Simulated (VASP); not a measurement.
Here is the system:

```xyz
12
Lattice="3.2496 0.0000 0.0000 0.0000 4.5957 0.0000 0.0000 0.0000 24.8002" Properties=species:S:1:pos:R:3 pbc="T T T"
Zr     0.0000     0.0000     8.3381
Zr     1.6248     2.2978     9.9629
Zr     0.0000     0.0000    11.5877
Zr     1.6248     2.2978    13.2125
Zr     0.0000     0.0000    14.8373
Zr     1.6248     2.2978    16.4621
N      1.6248     0.0000     9.9629
N      0.0000     2.2978     8.3381
N      1.6248     0.0000    13.2125
N      0.0000     2.2978    11.5877
N      1.6248     0.0000    16.4621
N      0.0000     2.2978    14.8373
```

Computed with PBE GGA, VASP's PBE PAW potentials (set 64) (plane waves; VASP). Numerical set-up: PREC = Normal, EDIFF = 1E-5, 450 eV cut-off, 9×6×1 Γ-centred mesh, first-order Methfessel-Paxton smearing of 0.10 eV, potentials Zr_sv N.

At this cut-off the stress carries a Pulay error, which pulls relaxed volumes low.

### Question
The ions are relaxed. Give the cell that the relaxation ends in.

### Answer

```xyz
12
Lattice="3.2496 0.0000 0.0000 0.0000 4.5957 0.0000 0.0000 0.0000 24.8002" Properties=species:S:1:pos:R:3 pbc="T T T"
Zr     0.0000     0.0000     8.4794
Zr     1.6248     2.2978     9.8729
Zr     0.0000     0.0000    11.5588
Zr     1.6248     2.2978    13.2414
Zr     0.0000     0.0000    14.9273
Zr     1.6248     2.2978    16.3208
N      1.6248     0.0000     9.9350
N      0.0000     2.2978     8.4171
N      1.6248     0.0000    13.1997
N      0.0000     2.2978    11.6006
N      1.6248     0.0000    16.3831
N      0.0000     2.2978    14.8653
```

### Question
How much energy does the relaxation gain?

### Answer
The energy (σ→0) changes by -44.6 meV/atom, in 7 ionic steps.

| step | E(σ→0) (eV) | max force (eV/Å) | pressure (GPa) | volume (Å³) |
|---|---|---|---|---|
| 1 | -117.0300 | 1.665 | -3.42 | 370.37 |
| 2 | -117.5061 | 0.686 | -2.25 | 370.37 |
| 3 | -117.5524 | 0.134 | -1.56 | 370.37 |
| 4 | -117.5527 | 0.144 | -1.60 | 370.37 |
| 5 | -117.5566 | 0.095 | -1.50 | 370.37 |
| 6 | -117.5621 | 0.111 | -1.18 | 370.37 |
| 7 | -117.5649 | 0.029 | -1.07 | 370.37 |

The cell is a thin slab with vacuum, built from ZrN (rock salt): (110) face.
